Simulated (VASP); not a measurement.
A VASP calculation is set up with these files.

### KPOINTS
```
Automatic mesh
0
Gamma
2 2 2
0 0 0
```

INCAR:
```
SYSTEM = K2S
PREC = Accurate
ENCUT = 400
EDIFF = 1E-6
NELM = 25
ALGO = VeryFast
LREAL = .FALSE.
LASPH = .TRUE.
ISMEAR = 0
SIGMA = 0.05
GGA = PE
LWAVE = .FALSE.
LCHARG = .FALSE.
ISIF = 2
HFSCREEN = 0.2
AEXX = 0.25
LHFCALC = .TRUE.
PRECFOCK = Fast
ISYM = 3
```

POSCAR:
```
K2S
1
    0.0000000000     3.7791000000     3.7791000000
    3.7791000000     0.0000000000     3.7791000000
    3.7791000000     3.7791000000     0.0000000000
K S
2 1
Direct
  0.2500000000   0.2500000000   0.2500000000
  0.7500000000   0.7500000000   0.7500000000
  0.0000000000   0.0000000000   0.0000000000
```

POTCAR, in this order: K_sv S (PBE.64 set). Program: vasp_std.

Output

**standard output**
```
 POSCAR found type information on POSCAR K S
 POSCAR found :  2 types and       3 ions
 Reading from existing POTCAR
 Reading from existing POTCAR
 LDA part: xc-table for (Slater+PW92), standard interpolation
 POSCAR, INCAR and KPOINTS ok, starting setup
 WAVECAR not read
 entering main loop
       N       E                     dE             d eps       ncg     rms          rms(c)
RMM:   1    -0.264706950518E+03   -0.26471E+03   -0.73923E+03    48   0.921E+02
RMM:   2    -0.431368025258E+03   -0.16666E+03   -0.21375E+03    48   0.244E+02
RMM:   3    -0.484899021221E+03   -0.53531E+02   -0.72726E+02    48   0.142E+02
RMM:   4    -0.487385692713E+03   -0.24867E+01   -0.16570E+02    48   0.851E+01
RMM:   5    -0.486382462141E+03    0.10032E+01   -0.42877E+01    48   0.407E+01
RMM:   6    -0.486151630314E+03    0.23083E+00   -0.15648E+01    48   0.260E+01
RMM:   7    -0.486187031142E+03   -0.35401E-01   -0.90772E+00    48   0.183E+01
RMM:   8    -0.486325626307E+03   -0.13860E+00   -0.68770E+00    48   0.162E+01
RMM:   9    -0.487240552273E+03   -0.91493E+00   -0.13900E+01   158   0.140E+01
RMM:  10    -0.486715392610E+03    0.52516E+00   -0.28002E+00   153   0.814E+00
RMM:  11    -0.486625450021E+03    0.89943E-01   -0.22636E+00   152   0.750E+00
RMM:  12    -0.486585789509E+03    0.39661E-01   -0.19941E+00   156   0.706E+00    0.155E+01
RMM:  13     0.107753849438E+03    0.59434E+03   -0.48490E+01   184   0.473E+01    0.106E+01
RMM:  14     0.103658726866E+03   -0.40951E+01   -0.46962E+00   153   0.134E+01    0.445E+00
RMM:  15     0.104399762079E+03    0.74104E+00   -0.25549E+00   152   0.869E+00    0.161E+00
RMM:  16     0.104699819323E+03    0.30006E+00   -0.21111E+00   154   0.789E+00    0.854E-01
RMM:  17     0.104830429756E+03    0.13061E+00   -0.20292E+00   152   0.749E+00    0.703E-01
RMM:  18     0.104884283794E+03    0.53854E-01   -0.19852E+00   155   0.765E+00    0.540E-01
RMM:  19     0.104906743416E+03    0.22460E-01   -0.19656E+00   153   0.744E+00    0.501E-01
RMM:  20     0.104923308531E+03    0.16565E-01   -0.19180E+00   157   0.751E+00    0.345E-01
RMM:  21     0.104926611631E+03    0.33031E-02   -0.19462E+00   160   0.739E+00    0.320E-01
RMM:  22     0.104931542978E+03    0.49313E-02   -0.18592E+00   162   0.740E+00    0.198E-01
RMM:  23     0.104945301516E+03    0.13759E-01   -0.19191E+00   163   0.734E+00    0.255E-01
RMM:  24     0.104948472770E+03    0.31713E-02   -0.18140E+00   165   0.741E+00    0.120E-01
RMM:  25     0.104961510037E+03    0.13037E-01   -0.19106E+00   169   0.734E+00

 -----------------------------------------------------------------------------
|                                                                             |
|           W    W    AA    RRRRR   N    N  II  N    N   GGGG   !!!           |
|           W    W   A  A   R    R  NN   N  II  NN   N  G    G  !!!           |
|           W    W  A    A  R    R  N N  N  II  N N  N  G       !!!           |
|           W WW W  AAAAAA  RRRRR   N  N N  II  N  N N  G  GGG   !            |
|           WW  WW  A    A  R   R   N   NN  II  N   NN  G    G                |
|           W    W  A    A  R    R  N    N  II  N    N   GGGG   !!!           |
|                                                                             |
|     The electronic self-consistency was not achieved in the given           |
|     number of steps (NELM). The forces and other quantities evaluated       |
|     might not be reliable so examine the results carefully. If you find     |
|     spurious results, we suggest increasing NELM, if you were close to      |
|     convergence or switching to a different ALGO or adjusting the           |
|     density mixing parameters otherwise.                                    |
|                                                                             |
 -----------------------------------------------------------------------------

   1 F= 0.10496151E+03 E0= 0.10496151E+03  d E =-.286472E-15
```

### OUTCAR
```
------------------------ aborting loop EDIFF was not reached (unconverged)  ----------------------------
  FORCE on cell =-STRESS in cart. coord.  units (eV):
  Direction    XX          YY          ZZ          XY          YZ          ZX
  --------------------------------------------------------------------------------------
  Total      -29.7213593    -29.7213593    -29.7213593      0.0000000      0.0000000     -0.0000000
  in kB     -441.1477850   -441.1477850   -441.1477850      0.0000000      0.0000000     -0.0000000
  external PRESSURE =    -441.1477850 kB  Pullay stress =       0.0000000 kB
  volume of cell :      107.94
      direct lattice vectors                 reciprocal lattice vectors
     0.000000000  3.779100000  3.779100000    -0.132306634  0.132306634  0.132306634
     3.779100000  0.000000000  3.779100000     0.132306634 -0.132306634  0.132306634
     3.779100000  3.779100000  0.000000000     0.132306634  0.132306634 -0.132306634
  FREE ENERGIE OF THE ION-ELECTRON SYSTEM (eV)
  ---------------------------------------------------
  free  energy   TOTEN  =       104.9615100367 eV

  energy  without entropy=      104.9615100367  energy(sigma->0) =      104.96151004

  exchange ACFDT corr.  =        -0.00000000  see jH, gK, PRB 81, 115126
```
(Selected blocks of OUTCAR.)

**Question.** From input and log, find the fault in this run and mend it.

**Answer.** The cause: a hybrid functional was run with ALGO = VeryFast. The run did not converge; its last values are not results. Against the sound run, the energy per atom (σ→0) goes up by 38.592 eV/atom; the pressure falls by 43.18 GPa; the band gap falls by 1.49 eV. To mend it, set ALGO = Normal.

The mended run (HSE06 screened hybrid, plane waves, VASP's PBE PAW potentials (set 64)) converges, and its OSZICAR ends with
```
   1 F= -.10814942E+02 E0= -.10814942E+02  d E =-.796241E-11
```

The compound is K2S in the antifluorite structure. The cell was not relaxed at this level.
